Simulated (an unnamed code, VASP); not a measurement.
# Cross-check of AlInP2 between VASP and the unnamed code, part 2 of 2

Aim: how closely do two programs agree when they are given the same cell, functional and k mesh? Of the first pair: The structure shown is the start of the unnamed-code relaxation below; VASP solves that cell, so the two are compared at the walk's first step.

VASP 6.6.1 and the unnamed code.

So far: The starting structure; the unnamed code: relaxation, LDA.

**3. VASP: single point, LDA, start cell, pair 1**

Level of this step: LDA; plane waves and PAW (Al, P, In_d) (VASP).

The same cell, functional (in two slightly different forms), mesh and smearing now go to VASP, with its own data sets.

Lines of VASP's logs that name or quote its potential files are left out.

INCAR

```
SYSTEM = AlInP2
PREC = Accurate
ENCUT = 400
EDIFF = 1E-06
NELM = 120
ISMEAR = -1
SIGMA = 0.02
LREAL = .FALSE.
ALGO = Normal
GGA = PW92
NBANDS = 68
LORBIT = 11
LWAVE = .FALSE.
LCHARG = .FALSE.
ISIF = 2
LASPH = .TRUE.
GGA_COMPAT = .FALSE.
EFERMI = MIDGAP
KPAR = 4
```

POSCAR

```
AlInP2
1.0
    3.9993960000      0.0000000000      0.0000000000
    0.0000000000      3.9993960000      0.0000000000
    0.0000000000      0.0000000000     22.6240000000
Al P In
4 8 4
Direct
    0.0000000000      0.0000000000      0.0000000000
    0.5000000000      0.5000000000      0.1154857673
    0.0000000000      0.0000000000      0.2309715347
    0.5000000000      0.5000000000      0.3464573020
    0.5000000000      0.0000000000      0.0577428837
    0.0000000000      0.5000000000      0.1732286510
    0.5000000000      0.0000000000      0.2887144183
    0.0000000000      0.5000000000      0.4042001856
    0.5000000000      0.0000000000      0.5292001856
    0.0000000000      0.5000000000      0.6637144183
    0.5000000000      0.0000000000      0.7982286510
    0.0000000000      0.5000000000      0.9327428837
    0.0000000000      0.0000000000      0.4619430693
    0.5000000000      0.5000000000      0.5964573020
    0.0000000000      0.0000000000      0.7309715347
    0.5000000000      0.5000000000      0.8654857673
```

KPOINTS

```
Automatic mesh
0
Gamma
6 6 1
0 0 0
```

Potentials, in the order of the species: Al, P and In_d (LDA family, release 64).

Command:

```sh
$ mpirun -np 4 vasp_std
```

Numbers of over 12 decimals in the logs are rounded to 6 here.

What it wrote:

```text
[banner, memory and clock lines left out]
running    4 mpi-ranks, on    1 nodes
 distrk:  each k-point on    1 cores,    4 groups
 distr:  one band on    1 cores,    1 groups

 POSCAR found type information on POSCAR AlP In
 POSCAR found :  3 types and      16 ions
|                                                                             |
|               ----> ADVICE to this user running VASP <----                  |
|                                                                             |
|     You enforced a specific xc type in the INCAR file but a different       |
|     [... a line on the potential file left out ...]
|     I HOPE YOU KNOW WHAT YOU ARE DOING!                                     |
|                                                                             |

 LDA part: xc-table for (Slater(with rela. corr.)+PW92), standard interpolation
 POSCAR, INCAR and KPOINTS ok, starting setup
 FFT: planning ... GRIDC
 FFT: planning ... GRID_SOFT
 FFT: planning ... GRID
 WAVECAR not read
 entering main loop
       N       E                     dE             d eps       ncg     rms          rms(c)
DAV:   1     0.795911338910E+03    0.79591E+03   -0.37005E+04  2176   0.127E+03
DAV:   2     0.397760949524E+02   -0.75614E+03   -0.72091E+03  2256   0.337E+02
DAV:   3    -0.793575747205E+02   -0.11913E+03   -0.11420E+03  2648   0.155E+02
DAV:   4    -0.868009452298E+02   -0.74434E+01   -0.73816E+01  2720   0.379E+01
DAV:   5    -0.871921285886E+02   -0.39118E+00   -0.39063E+00  3360   0.855E+00    0.160E+01
DAV:   6    -0.840754644246E+02    0.31167E+01   -0.60807E+00  3044   0.164E+01    0.932E+00
DAV:   7    -0.837018192028E+02    0.37365E+00   -0.29985E+00  3368   0.604E+00    0.278E+00
DAV:   8    -0.836432637568E+02    0.58555E-01   -0.51823E-01  3188   0.424E+00    0.188E+00
DAV:   9    -0.836438291350E+02   -0.56538E-03   -0.46714E-02  3088   0.197E+00    0.578E-01
DAV:  10    -0.836411925763E+02    0.26366E-02   -0.10811E-02  3168   0.896E-01    0.198E-01
DAV:  11    -0.836412253816E+02   -0.32805E-04   -0.13721E-03  2968   0.143E-01    0.170E-01
DAV:  12    -0.836411983263E+02    0.27055E-04   -0.10703E-04  3144   0.367E-02    0.139E-01
DAV:  13    -0.836411710126E+02    0.27314E-04   -0.11715E-04  2456   0.389E-02    0.188E-01
DAV:  14    -0.836411693778E+02    0.16348E-05   -0.30243E-05  3232   0.417E-02    0.246E-02
DAV:  15    -0.836411694705E+02   -0.92634E-07   -0.21434E-06  1804   0.707E-03
   1 F= -.83641169E+02 E0= -.83641169E+02  d E =-.131006E-08
```

OUTCAR, selected parts (step 3):

```text
ion  position               nearest neighbor table
   1  0.000  0.000  0.000-   5 2.39   5 2.39  12 2.51  12 2.51
   2  0.500  0.500  0.115-   5 2.39   5 2.39   6 2.39   6 2.39
   3  0.000  0.000  0.231-   7 2.39   7 2.39   6 2.39   6 2.39
   4  0.500  0.500  0.346-   8 2.39   8 2.39   7 2.39   7 2.39
   5  0.500  0.000  0.058-   2 2.39   2 2.39   1 2.39   1 2.39
   6  0.000  0.500  0.173-   3 2.39   3 2.39   2 2.39   2 2.39
   7  0.500  0.000  0.289-   3 2.39   3 2.39   4 2.39   4 2.39
   8  0.000  0.500  0.404-   4 2.39   4 2.39  13 2.39  13 2.39
   9  0.500  0.000  0.529-  13 2.51  13 2.51  14 2.51  14 2.51
  10  0.000  0.500  0.664-  14 2.51  14 2.51  15 2.51  15 2.51
  11  0.500  0.000  0.798-  16 2.51  16 2.51  15 2.51  15 2.51
  12  0.000  0.500  0.933-   1 2.51   1 2.51  16 2.51  16 2.51
  13  0.000  0.000  0.462-   8 2.39   8 2.39   9 2.51   9 2.51
  14  0.500  0.500  0.596-  10 2.51  10 2.51   9 2.51   9 2.51
  15  0.000  0.000  0.731-  11 2.51  11 2.51  10 2.51  10 2.51
  16  0.500  0.500  0.865-  11 2.51  11 2.51  12 2.51  12 2.51

  LATTYP: Found a simple tetragonal cell.
 ALAT       =     3.9993960000
 C/A-ratio  =     5.6568541850

 Subroutine GETGRP returns: Found  4 space group operations
 (whereof  4 operations were pure point group operations)

The static configuration has the point symmetry C_2v.

 Found     16 irreducible k-points:

   k-points           NKPTS =     16   k-points in BZ     NKDIM =     16   number of bands    NBANDS=     68

   dimension x,y,z NGX =    28 NGY =   28 NGZ =  150
   dimension x,y,z NGXF=    56 NGYF=   56 NGZF=  300

   ENCUT  =  400.0 eV  29.40 Ry    5.42 a.u.   6.52  6.52 36.89*2*pi/ulx,y,z

   NELECT =     104.0000    total number of electrons

 k-points in reciprocal lattice and weights: Automatic mesh
   0.00000000  0.00000000  0.00000000       0.028
   0.16666667  0.00000000  0.00000000       0.056
   0.00000000  0.16666667  0.00000000       0.056
   0.33333333  0.00000000  0.00000000       0.056
   0.00000000  0.33333333  0.00000000       0.056
   0.50000000  0.00000000  0.00000000       0.028
   0.00000000  0.50000000  0.00000000       0.028
   0.16666667  0.16666667  0.00000000       0.111
   0.33333333  0.16666667  0.00000000       0.111
[...]
-0.33333333  0.50000000  0.00000000       0.056
   0.50000000  0.50000000  0.00000000       0.028

 average (electrostatic) potential at core
       1 -73.4178       2 -73.4683       3 -73.4658       4 -73.4540       5 -83.9042
       6 -83.8829       7 -83.8761       8 -84.0371       9 -83.7698      10 -83.7689
      11 -83.7685      12 -83.6635      13 -95.2944      14 -95.0359      15 -95.0307
      16 -95.0266

 E-fermi :   5.5382

 k-point     1 :       0.0000    0.0000    0.0000
  band No.  band energies     occupation
    ...
     48       4.5497      2.00000
     49       4.5833      2.00000
     50       4.8315      2.00000
     51       5.1683      2.00000
     52       5.1813      2.00000
     53       5.8834      0.00000
     54       6.2373      0.00000
     55       6.4369      0.00000
     56       6.7107      0.00000
     57       6.7804      0.00000
    ...

 k-point     2 :       0.1667    0.0000    0.0000
  band No.  band energies     occupation
    ...
     48       4.2816      2.00000
     49       4.5273      2.00000
     50       4.5560      2.00000
     51       4.5740      2.00000
     52       5.1140      2.00000
     53       6.3211      0.00000
     54       6.9282      0.00000
     55       7.1725      0.00000
     56       7.3504      0.00000
     57       7.5256      0.00000
    ...

 k-point     3 :       0.0000    0.1667    0.0000
  band No.  band energies     occupation
    ...
     48       4.2579      2.00000
     49       4.5143      2.00000
     50       4.5834      2.00000
     51       4.6090      2.00000
     52       5.1279      2.00000
     53       6.2793      0.00000
     54       6.8397      0.00000
     55       7.1861      0.00000
     56       7.3159      0.00000
     57       7.5928      0.00000
    ...

  Total       -2.5979499     -0.7380903     -2.4707506      0.0000000      0.0000000      0.0000000
  in kB      -11.5022590     -3.2678483    -10.9390922      0.0000000      0.0000000      0.0000000
  external PRESSURE =      -8.5697332 kB  Pullay stress =       0.0000000 kB

  energy-cutoff  :      400.00
  volume of cell :      361.87
      direct lattice vectors                 reciprocal lattice vectors
     3.999396000  0.000000000  0.000000000     0.250037756  0.000000000  0.000000000
     0.000000000  3.999396000  0.000000000     0.000000000  0.250037756  0.000000000
     0.000000000  0.000000000 22.624000000     0.000000000  0.000000000  0.044200849

 POSITION                                       TOTAL-FORCE (eV/Angst)
 -----------------------------------------------------------------------------------
      0.00000      0.00000      0.00000         0.000000      0.000000     -1.379337
      1.99970      1.99970      2.61275         0.000000      0.000000      0.011113
      0.00000      0.00000      5.22550         0.000000      0.000000      0.005115
      1.99970      1.99970      7.83825         0.000000      0.000000     -0.060246
      1.99970      0.00000      1.30638         0.000000      0.000000     -0.043550
      0.00000      1.99970      3.91913         0.000000      0.000000     -0.006811
      1.99970      0.00000      6.53187         0.000000      0.000000      0.023109
      0.00000      1.99970      9.14462         0.000000      0.000000     -1.606322
      1.99970      0.00000     11.97262         0.000000      0.000000      0.116201
      0.00000      1.99970     15.01587         0.000000      0.000000     -0.000945
      1.99970      0.00000     18.05913         0.000000      0.000000      0.001127
      0.00000      1.99970     21.10238         0.000000      0.000000      1.276509
      0.00000      0.00000     10.45100         0.000000      0.000000      1.605384
      1.99970      1.99970     13.49425         0.000000      0.000000     -0.006067
      0.00000      0.00000     16.53750         0.000000      0.000000      0.002296
      1.99970      1.99970     19.58075         0.000000      0.000000      0.062426
 -----------------------------------------------------------------------------------
    total drift:                                0.000000      0.000000     -0.000256

  FREE ENERGIE OF THE ION-ELECTRON SYSTEM (eV)
  ---------------------------------------------------
  free  energy   TOTEN  =       -83.6411694705 eV

  energy  without entropy=      -83.6411694692  energy(sigma->0) =      -83.64116947

 total charge
# of ion       s       p       d       tot
------------------------------------------
    1        0.401   0.352   0.000   0.753
    2        0.402   0.379   0.000   0.781
    3        0.402   0.379   0.000   0.781
    4        0.403   0.379   0.000   0.782
    5        1.017   1.568   0.000   2.585
    6        1.016   1.573   0.000   2.588
    7        1.016   1.573   0.000   2.589
    8        1.021   1.582   0.000   2.603
    9        1.031   1.508   0.000   2.539
   10        1.033   1.503   0.000   2.536
   11        1.033   1.503   0.000   2.535
   12        1.027   1.494   0.000   2.521
   13        0.856   0.908   9.914  11.678
   14        0.847   0.816   9.901  11.564
   15        0.847   0.815   9.901  11.563
   16        0.846   0.814   9.901  11.561
--------------------------------------------------
tot         13.197  17.147  39.617  69.961

[... 3 further parts left out ...]
```

The run ends at a pressure of -0.86 GPa, with forces up to 1.6 eV/Å.

**4. Side by side**

Known differences besides the potentials themselves: the cutoff is 420 eV in the unnamed code and 400 eV in VASP; VASP's log shows a relativistic correction to its local exchange, the unnamed code's none. Total energies have different zeros and are not compared.

Forces on 7 of the 16 atoms, those with the largest forces and the largest differences (eV/Å; atoms numbered as in POSCAR):

```tsv
atom	unnamed code x, y, z	VASP x, y, z
Al1	0.000, 0.000, -1.380	0.000, 0.000, -1.379
Al4	0.000, 0.000, -0.058	0.000, 0.000, -0.060
P8	0.000, 0.000, -1.610	0.000, 0.000, -1.606
P9	0.000, 0.000, 0.116	0.000, 0.000, 0.116
P12	0.000, 0.000, 1.275	0.000, 0.000, 1.277
In13	0.000, 0.000, 1.609	0.000, 0.000, 1.605
In16	0.000, 0.000, 0.062	0.000, 0.000, 0.062
```

The forces differ by 0.9 meV/Å r.m.s., which is 0.2 % of the r.m.s. force of 0.426 eV/Å (both taken over all components).

**5. The unnamed code: relaxation, LDA**

This run makes the geometry at which the two programs are then compared. The cell compared in this pair holds 357.93 Å³, against 361.87 Å³ for the pair before.

The structure compared here is the end of the unnamed-code relaxation.

This is the run of step 2 again, met here at its other cell.

**6. VASP: single point, LDA, cell relaxed in part, pair 2**

The same cell, functional (in two slightly different forms), mesh and smearing now go to VASP, with its own data sets.

INCAR, as its differences from that of step 3:

```diff
@@ -2,3 +2,3 @@
 PREC = Accurate
-ENCUT = 400
+ENCUT = 500
 EDIFF = 1E-06
```

POSCAR

```
AlInP2
1.0
    3.9993959544      0.0000000000      0.0000000000
    0.0000000000      3.9993959544      0.0000000000
    0.0000000000      0.0000000000     22.3776950590
Al P In
4 8 4
Direct
    0.0000000000      0.0000000000      0.9946480836
    0.5000000000      0.5000000000      0.1105233244
    0.0000000000      0.0000000000      0.2264176101
    0.5000000000      0.5000000000      0.3422928509
    0.5000000000      0.0000000000      0.0525717809
    0.0000000000      0.5000000000      0.1684704673
    0.5000000000      0.0000000000      0.2843691537
    0.0000000000      0.5000000000      0.3992468106
    0.5000000000      0.0000000000      0.5341660060
    0.0000000000      0.5000000000      0.6684704672
    0.5000000000      0.0000000000      0.8027749286
    0.0000000000      0.5000000000      0.9376941240
    0.0000000000      0.0000000000      0.4670639397
    0.5000000000      0.5000000000      0.6013155526
    0.0000000000      0.0000000000      0.7356253820
    0.5000000000      0.5000000000      0.8698769948
```

KPOINTS is that of step 3.

Command:

```sh
$ mpirun -np 4 vasp_std
```

What it wrote:

```text
[banner, memory and clock lines left out]
running    4 mpi-ranks, on    1 nodes
[...]
[... a notice as in an earlier step ...]

 LDA part: xc-table for (Slater(with rela. corr.)+PW92), standard interpolation
 POSCAR, INCAR and KPOINTS ok, starting setup
[...]
entering main loop
       N       E                     dE             d eps       ncg     rms          rms(c)
DAV:   1     0.878110859838E+03    0.87811E+03   -0.41648E+04  1360   0.150E+03
DAV:   2     0.612529105733E+02   -0.81686E+03   -0.78004E+03  1376   0.376E+02
DAV:   3    -0.774527485014E+02   -0.13871E+03   -0.13181E+03  1632   0.168E+02
DAV:   4    -0.871072179272E+02   -0.96545E+01   -0.95515E+01  1696   0.425E+01
[...]
DAV:  14    -0.840048087595E+02   -0.31329E-05   -0.29705E-05  1448   0.171E-02    0.351E-02
DAV:  15    -0.840048072254E+02    0.15341E-05   -0.91348E-06  1516   0.122E-02    0.111E-02
DAV:  16    -0.840048072589E+02   -0.33524E-07   -0.87035E-07   984   0.608E-03
   1 F= -.84004807E+02 E0= -.84004807E+02  d E =-.274937E-11
```

Parts of OUTCAR (step 6):

```text
  Total       -1.1187304     -1.1187304      0.0007132      0.0000000      0.0000000      0.0000000
  in kB       -5.0076258     -5.0076258      0.0031922      0.0000000      0.0000000      0.0000000
  external PRESSURE =      -3.3373531 kB  Pullay stress =       0.0000000 kB

 POSITION                                       TOTAL-FORCE (eV/Angst)
 -----------------------------------------------------------------------------------
      0.00000      0.00000     22.25793         0.000000      0.000000      0.001009
      1.99970      1.99970      2.47326         0.000000      0.000000      0.000446
      0.00000      0.00000      5.06670         0.000000      0.000000     -0.000446
      1.99970      1.99970      7.65973         0.000000      0.000000     -0.001009
      1.99970      0.00000      1.17644         0.000000      0.000000     -0.000373
      0.00000      1.99970      3.76998         0.000000      0.000000     -0.000000
      1.99970      0.00000      6.36353         0.000000      0.000000      0.000373
      0.00000      1.99970      8.93422         0.000000      0.000000      0.000722
      1.99970      0.00000     11.95340         0.000000      0.000000      0.001199
      0.00000      1.99970     14.95883         0.000000      0.000000     -0.000000
      1.99970      0.00000     17.96425         0.000000      0.000000     -0.001199
      0.00000      1.99970     20.98343         0.000000      0.000000     -0.000722
      0.00000      0.00000     10.45181         0.000000      0.000000     -0.000825
      1.99970      1.99970     13.45606         0.000000      0.000000     -0.000827
      0.00000      0.00000     16.46160         0.000000      0.000000      0.000827
      1.99970      1.99970     19.46584         0.000000      0.000000      0.000825
 -----------------------------------------------------------------------------------
    total drift:                                0.000000      0.000000      0.000144

  FREE ENERGIE OF THE ION-ELECTRON SYSTEM (eV)
  ---------------------------------------------------
  free  energy   TOTEN  =       -84.0048072589 eV

  energy  without entropy=      -84.0048072589  energy(sigma->0) =      -84.00480726

[... 3 further parts left out ...]
[key lines of the parts left out:]
E-fermi :   5.5992
```

The run ends at a pressure of -0.33 GPa, with forces up to 0.0012 eV/Å.

**7. Side by side**

What differs besides the data sets and the points named for the pairs above, as far as they apply: the cutoff is 420 eV in the unnamed code and 500 eV in VASP; the unnamed code's pressure holds a Pulay correction, VASP's none. Total energies have different zeros and are not compared.

Both answers:

```tsv
quantity	unnamed code	VASP	difference
pressure (GPa)	-0.33	-0.33	0.00
gap on the k mesh (eV)	0.967	0.968	-0.001
```

A gap on the mesh is an upper bound, since the band edges may lie between its points.

**8. Summary of results**

```json
{
  "r.m.s. force difference (single point, LDA, start cell, pair 1)": "0.22 % of the r.m.s. force",
  "difference in gap on the k mesh (single point, LDA, cell relaxed in part, pair 2)": "-0.0014 eV"
}
```

The r.m.s. force difference is 0.22 % of the r.m.s. force (single point, LDA, start cell, pair 1), within the 3 % picked in this series as the mark of a large difference. Such differences can come from data sets, numerical settings and the points named under the comparisons, not from the functional's error against experiment.

[Lines on the potential files, build, host, timing and source positions are cut from VASP's logs without a mark.]

[Logs are printed without paths, hosts, clocks, repeated set-up lines and the standing remarks that a program may print on its own settings, such as how far it seeks lower states.]

[Hosts, paths, dates, database ids (printed as entryN), source tags and the programs' standing remarks are cut or masked in the printed files.]

[VASP runs that did not converge can be left out without a line of their own.]
